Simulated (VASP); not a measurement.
Computed with MS2 meta-GGA, VASP's PBE PAW potentials (set 64) (plane waves; VASP).

A VASP calculation is set up with these files.

File KPOINTS:
```
Automatic mesh
0
Gamma
10 10 10
0 0 0
```

### INCAR
```
SYSTEM  =  HgSe
PREC  =  Accurate; ENCUT  =  520; LREAL  =  .FALSE.
LASPH  =  .TRUE.
EDIFF  =  1E-7; NELM  =  100; ALGO  =  Normal
LMAXMIX  =  6; LMIXTAU  =  .TRUE.
ISMEAR  =  1; SIGMA  =  0.1
METAGGA  =  MS2
ISIF  =  2
LWAVE  =  .FALSE.; LCHARG  =  .FALSE.
```

**POSCAR**
```
HgSe
6.0981360
  0.0000000000   0.4999999916   0.4999999916
  0.4999999916   0.0000000000   0.4999999916
  0.4999999916   0.4999999916   0.0000000000
Hg Se
1 1
direct
  0.0000000000   0.0000000000   0.0000000000
  0.2500000000   0.2500000000   0.2500000000
```

POTCAR, in this order: Hg Se (PBE.64 set). Program: vasp_std.

Output of the run:

OUTCAR:
```
 ion  position               nearest neighbor table
   1  0.000  0.000  0.000-   2 2.64   2 2.64   2 2.64   2 2.64
   2  0.250  0.250  0.250-   1 2.64   1 2.64   1 2.64   1 2.64
  LATTYP: Found a face centered cubic cell.
 ALAT       =     6.0981358976
 Subroutine PRICEL returns:
 Original cell was already a primitive cell.
 Subroutine GETGRP returns: Found 24 space group operations
The static configuration has the point symmetry T_d .
The dynamic configuration has the point symmetry T_d .
 Subroutine INISYM returns: Found 24 space group operations
 Subroutine IBZKPT returns following result:
 Found     47 irreducible k-points:

 Following reciprocal coordinates:
            Coordinates               Weight
  0.000000  0.000000  0.000000      1.000000
  0.100000  0.000000  0.000000      8.000000
  0.200000  0.000000  0.000000      8.000000
  0.300000  0.000000  0.000000      8.000000
  0.400000  0.000000  0.000000      8.000000
  0.500000  0.000000  0.000000      4.000000
  0.100000  0.100000  0.000000      6.000000
  0.200000  0.100000  0.000000     24.000000
  0.300000  0.100000  0.000000     24.000000
  0.400000  0.100000  0.000000     24.000000
  0.500000  0.100000  0.000000     24.000000
 -0.400000  0.100000  0.000000     24.000000
 -0.300000  0.100000  0.000000     24.000000
 -0.200000  0.100000  0.000000     24.000000
 -0.100000  0.100000  0.000000     12.000000
  0.200000  0.200000  0.000000      6.000000
  0.300000  0.200000  0.000000     24.000000
  0.400000  0.200000  0.000000     24.000000
  0.500000  0.200000  0.000000     24.000000
 -0.400000  0.200000  0.000000     24.000000
 -0.300000  0.200000  0.000000     24.000000
 -0.200000  0.200000  0.000000     12.000000
  0.300000  0.300000  0.000000      6.000000
  0.400000  0.300000  0.000000     24.000000
...
```

### OSZICAR
```
       N       E                     dE             d eps       ncg     rms          rms(c)
DAV:   1     0.118465406757E+03    0.11847E+03   -0.83336E+03  1230   0.120E+03
DAV:   2     0.274429423788E+01   -0.11572E+03   -0.10889E+03  1327   0.273E+02
DAV:   3    -0.232385843450E+01   -0.50682E+01   -0.50245E+01  1452   0.616E+01
DAV:   4    -0.234987481826E+01   -0.26016E-01   -0.26010E-01  1292   0.463E+00
DAV:   5    -0.235000346784E+01   -0.12865E-03   -0.12865E-03  1452   0.297E-01    0.183E+01
DAV:   6     0.151055156714E+02    0.17456E+02   -0.23536E+01  1222   0.762E+01    0.753E+00
DAV:   7     0.141182960447E+02   -0.98722E+00   -0.86742E-01  1262   0.920E+00    0.568E+00
DAV:   8     0.141433506911E+02    0.25055E-01   -0.50308E+00  1222   0.328E+01    0.710E+00
DAV:   9     0.143332626292E+02    0.18991E+00   -0.22533E+00  1222   0.248E+01    0.141E+00
DAV:  10     0.145936258353E+02    0.26036E+00   -0.32109E-01  1222   0.840E+00    0.268E+00
DAV:  11     0.143335016454E+02   -0.26012E+00   -0.16048E-01  1222   0.604E+00    0.114E+00
DAV:  12     0.143315069447E+02   -0.19947E-02   -0.39686E-02  1232   0.271E+00    0.276E-01
DAV:  13     0.143317216998E+02    0.21476E-03   -0.35532E-03  1342   0.639E-01    0.120E-01
DAV:  14     0.143313839395E+02   -0.33776E-03   -0.36587E-04  1272   0.197E-01    0.965E-02
DAV:  15     0.143314434919E+02    0.59552E-04   -0.16565E-04  1232   0.153E-01    0.547E-02
DAV:  16     0.143315473271E+02    0.10384E-03   -0.19353E-04  1232   0.185E-01    0.374E-02
DAV:  17     0.143313661971E+02   -0.18113E-03   -0.87697E-05  1232   0.131E-01    0.162E-02
DAV:  18     0.143313566451E+02   -0.95520E-05   -0.88889E-06  1362   0.356E-02    0.518E-03
DAV:  19     0.143313566174E+02   -0.27746E-07   -0.34301E-07  1277   0.663E-03
   1 F= 0.14331357E+02 E0= 0.14331287E+02  d E =0.210199E-03
```

**OUTCAR**
```
------------------------ aborting loop because EDIFF is reached ----------------------------------------
  FORCE on cell =-STRESS in cart. coord.  units (eV):
  Direction    XX          YY          ZZ          XY          YZ          ZX
  --------------------------------------------------------------------------------------
  Total        0.5664359      0.5664359      0.5664359      0.0000000      0.0000000     -0.0000000
  in kB       16.0077418     16.0077418     16.0077418      0.0000000      0.0000000     -0.0000000
  external PRESSURE =      16.0077418 kB  Pullay stress =       0.0000000 kB
  volume of cell :       56.69
      direct lattice vectors                 reciprocal lattice vectors
     0.000000000  3.049067949  3.049067949    -0.163984538  0.163984538  0.163984538
     3.049067949  0.000000000  3.049067949     0.163984538 -0.163984538  0.163984538
     3.049067949  3.049067949  0.000000000     0.163984538  0.163984538 -0.163984538
 POSITION                                       TOTAL-FORCE (eV/Angst)
 -----------------------------------------------------------------------------------
      0.00000      0.00000      0.00000        -0.000000     -0.000000      0.000000
      1.52453      1.52453      1.52453         0.000000      0.000000     -0.000000
 -----------------------------------------------------------------------------------
    total drift:                                0.000004      0.000004      0.000004
  FREE ENERGIE OF THE ION-ELECTRON SYSTEM (eV)
  ---------------------------------------------------
  free  energy   TOTEN  =        14.3313566174 eV

  energy  without entropy=       14.3311464181  energy(sigma->0) =       14.33128655
```
(Selected blocks of OUTCAR.)

The compound is HgSe in the zinc blende structure. This cell is one point of a volume scan, at 0.97 of the reference volume.
